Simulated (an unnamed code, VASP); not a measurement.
# ScSi2: VASP beside the unnamed code

INCAR

```
PREC     = Accurate       # precision mode
ENCUT    = 520            # plane-wave cutoff, eV
EDIFF    = 1E-8           # SCF threshold, eV
ISMEAR   = -1             # smearing method
SIGMA    = 0.05           # smearing width, eV
LREAL    = Auto         
LASPH    = True           # aspherical terms in the spheres
NELM     = 100            # most SCF steps
ALGO     = Normal         # electronic algorithm
ISIF     = 2              # what is computed and relaxed
LWAVE    = False          # write WAVECAR
LCHARG   = False          # write CHGCAR
GGA      = PE             # functional
LEFG     = True         
NBANDS   = 94             # bands
```

The input KPOINTS:

```
regular mesh
0
Gamma
  4 4 4
```

The input POSCAR:

```
ScSi2
1.0
    7.3199974212      0.0000000000      0.0000000000
   -3.6599987106      6.3393037224      0.0000000000
    0.0000000000      0.0000000000      7.7400000000
Sc Si
8 16
Direct
    0.0000000000      0.0000000000      0.0000000000
    0.0000000000      0.0000000000      0.5000000000
    0.0000000000      0.5000000000      0.0000000000
    0.0000000000      0.5000000000      0.5000000000
    0.5000000000      0.0000000000      0.0000000000
    0.5000000000      0.0000000000      0.5000000000
    0.5000000000      0.5000000000      0.0000000000
    0.5000000000      0.5000000000      0.5000000000
    0.1666666667      0.3333333333      0.2500000000
    0.1666666667      0.3333333333      0.7500000000
    0.1666666667      0.8333333333      0.2500000000
    0.1666666667      0.8333333333      0.7500000000
    0.6666666667      0.3333333333      0.2500000000
    0.6666666667      0.3333333333      0.7500000000
    0.6666666667      0.8333333333      0.2500000000
    0.6666666667      0.8333333333      0.7500000000
    0.3333333333      0.1666666667      0.2500000000
    0.3333333333      0.1666666667      0.7500000000
    0.3333333333      0.6666666667      0.2500000000
    0.3333333333      0.6666666667      0.7500000000
    0.8333333333      0.1666666667      0.2500000000
    0.8333333333      0.1666666667      0.7500000000
    0.8333333333      0.6666666667      0.2500000000
    0.8333333333      0.6666666667      0.7500000000
```

Input for the unnamed code:

```yaml
crystal:
  lattice:
    - [7.3199974212, 0.0, 0.0]
    - [-3.6599987106, 6.3393037224, 0.0]
    - [0.0, 0.0, 7.74]
  atoms:
    - { symbol: Sc, position: [0.0, 0.0, 0.0] }
    - { symbol: Sc, position: [0.0, 0.0, 0.5] }
    - { symbol: Sc, position: [0.0, 0.5, 0.0] }
    - { symbol: Sc, position: [0.0, 0.5, 0.5] }
    - { symbol: Sc, position: [0.5, 0.0, 0.0] }
    - { symbol: Sc, position: [0.5, 0.0, 0.5] }
    - { symbol: Sc, position: [0.5, 0.5, 0.0] }
    - { symbol: Sc, position: [0.5, 0.5, 0.5] }
    - { symbol: Si, position: [0.1666666667, 0.3333333333, 0.25] }
    - { symbol: Si, position: [0.1666666667, 0.3333333333, 0.75] }
    - { symbol: Si, position: [0.1666666667, 0.8333333333, 0.25] }
    - { symbol: Si, position: [0.1666666667, 0.8333333333, 0.75] }
    - { symbol: Si, position: [0.6666666667, 0.3333333333, 0.25] }
    - { symbol: Si, position: [0.6666666667, 0.3333333333, 0.75] }
    - { symbol: Si, position: [0.6666666667, 0.8333333333, 0.25] }
    - { symbol: Si, position: [0.6666666667, 0.8333333333, 0.75] }
    - { symbol: Si, position: [0.3333333333, 0.1666666667, 0.25] }
    - { symbol: Si, position: [0.3333333333, 0.1666666667, 0.75] }
    - { symbol: Si, position: [0.3333333333, 0.6666666667, 0.25] }
    - { symbol: Si, position: [0.3333333333, 0.6666666667, 0.75] }
    - { symbol: Si, position: [0.8333333333, 0.1666666667, 0.25] }
    - { symbol: Si, position: [0.8333333333, 0.1666666667, 0.75] }
    - { symbol: Si, position: [0.8333333333, 0.6666666667, 0.25] }
    - { symbol: Si, position: [0.8333333333, 0.6666666667, 0.75] }
kpoints:
  mp_grid: { grid: [4, 4, 4] }
scf:
  occupations: { method: fermi_dirac, width: 0.05 }
hamiltonian:
  xc: pbe
  pseudopotentials: { kind: paw }
output:
  forces: true
  efg: { quadrupole_moments_barn: { Sc: -0.22 }, contact_densities: true }
  core_levels:
    shells: { Sc: "2p", Si: "2p" }
    counted_from: fermi_level
    add_spin: false
```

Alike in both runs: task electric field gradients; functional PBE; k mesh 4 × 4 × 4; occupations fermi-dirac, width 0.05 eV; no spin polarisation.

|  | VASP | unnamed code |
| --- | --- | --- |
| version | VASP 6.6.1 | unnamed code |
| potentials or method | VASP PAW PBE potentials, release 64 (Sc_sv, Si) | plane-wave PAW, scalar-relativistic |
| plane-wave cutoff (eV) | 520 | 420 |
| valence electrons in the cell | 152 | 152 |

```tsv
	VASP	unnamed code	unnamed code less VASP
Vzz of the field gradient on the site that differs most (V/Å²)	15.9	10.8	-5.09
```

Run times:

- unnamed code: 94 s of wall time on 1 thread of an Arm Neoverse V2, started by `dft run input.yaml --threads 1 --pin off --max-ram 2560MiB --backend cpu --events-out ev --progress --plain --runs-dir out`.

Each run was timed once on a host shared with other jobs, which can slow it. A time includes anything else that the run computed. The unnamed code was a development build.
